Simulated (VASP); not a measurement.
A convergence study with VASP on GaSb (zinc blende): a few settings are varied, all else stays as given below, so the limit is that of these other settings. The cell's lengths are 1 % over those of the tabulated start and one atom is moved, so it is off equilibrium.

```
CELL_PARAMETERS angstrom
      0.00000     3.08050     3.08050
      3.08050     0.00000     3.08050
      3.08050     3.08050     0.00000
ATOMIC_POSITIONS crystal
  Ga 0.00000 0.00000 0.00000
  Sb 0.24016 0.25984 0.25984
```

These are PBE GGA, VASP's PBE PAW potentials (set 64) (plane waves; VASP) values and carry that method's errors. The last row used: 900 eV cut-off, 6×6×6 Γ-centred mesh, Gaussian smearing of 0.050 eV, potentials Ga_d Sb_d_GW.

Unless said otherwise, spin-orbit coupling is left out, though it shifts the bands of the heavy elements here. Gaps are read on the run's mesh, which can miss a band edge. Energies of different potentials or hybrids have different zeros.

| setting | E (eV/atom) | pressure (GPa) | gap on the mesh (eV) | plane waves |
|---|---|---|---|---|
| ENCUT = 300, POTCAR Ga_d Sb | -3.6617 | 1.42 | 0.160 | 701 |
| ENCUT = 400, POTCAR Ga_d Sb | -3.6608 | 1.32 | 0.160 | 1073 |
| ENCUT = 520, POTCAR Ga_d Sb | -3.6614 | 1.48 | 0.160 | 1591 |
| ENCUT = 700, POTCAR Ga_d Sb | -3.6613 | 1.47 | 0.160 | 2485 |
| ENCUT = 900, POTCAR Ga_d Sb | -3.6614 | 1.47 | 0.160 | 3647 |
| ENCUT = 300, POTCAR Ga Sb | -3.6642 | 1.65 | 0.159 | 701 |
| ENCUT = 400, POTCAR Ga Sb | -3.6644 | 1.64 | 0.159 | 1073 |
| ENCUT = 520, POTCAR Ga Sb | -3.6645 | 1.65 | 0.159 | 1591 |
| ENCUT = 700, POTCAR Ga Sb | -3.6645 | 1.65 | 0.159 | 2485 |
| ENCUT = 900, POTCAR Ga Sb | -3.6646 | 1.65 | 0.159 | 3647 |
| ENCUT = 300, POTCAR Ga_h Sb | -3.3693 | -34.81 | 0.158 | 701 |
| ENCUT = 400, POTCAR Ga_h Sb | -3.6581 | 0.56 | 0.160 | 1073 |
| ENCUT = 700, POTCAR Ga_h Sb | -3.6597 | 1.45 | 0.160 | 2485 |
| ENCUT = 900, POTCAR Ga_h Sb | -3.6597 | 1.44 | 0.160 | 3647 |
| ENCUT = 300, POTCAR Ga_d Sb_GW | -3.6653 | 1.38 | 0.160 | 701 |
| ENCUT = 400, POTCAR Ga_d Sb_GW | -3.6644 | 1.29 | 0.160 | 1073 |
| ENCUT = 520, POTCAR Ga_d Sb_GW | -3.6651 | 1.45 | 0.160 | 1591 |
| ENCUT = 700, POTCAR Ga_d Sb_GW | -3.6650 | 1.44 | 0.160 | 2485 |
| ENCUT = 900, POTCAR Ga_d Sb_GW | -3.6651 | 1.44 | 0.160 | 3647 |
| ENCUT = 300, POTCAR Ga_d Sb_d_GW | -3.6597 | 0.97 | 0.157 | 701 |
| ENCUT = 400, POTCAR Ga_d Sb_d_GW | -3.6698 | 1.14 | 0.157 | 1073 |
| ENCUT = 520, POTCAR Ga_d Sb_d_GW | -3.6710 | 1.42 | 0.157 | 1591 |
| ENCUT = 700, POTCAR Ga_d Sb_d_GW | -3.6709 | 1.44 | 0.157 | 2485 |
| ENCUT = 900, POTCAR Ga_d Sb_d_GW | -3.6708 | 1.43 | 0.157 | 3647 |

Left out are rungs that failed or repeat a setting and relaxations that didn't move; long series are thinned to 24 rows.

The compound is GaSb in the zinc blende structure. The cell was not relaxed at this level, it is distorted from the ideal structure.
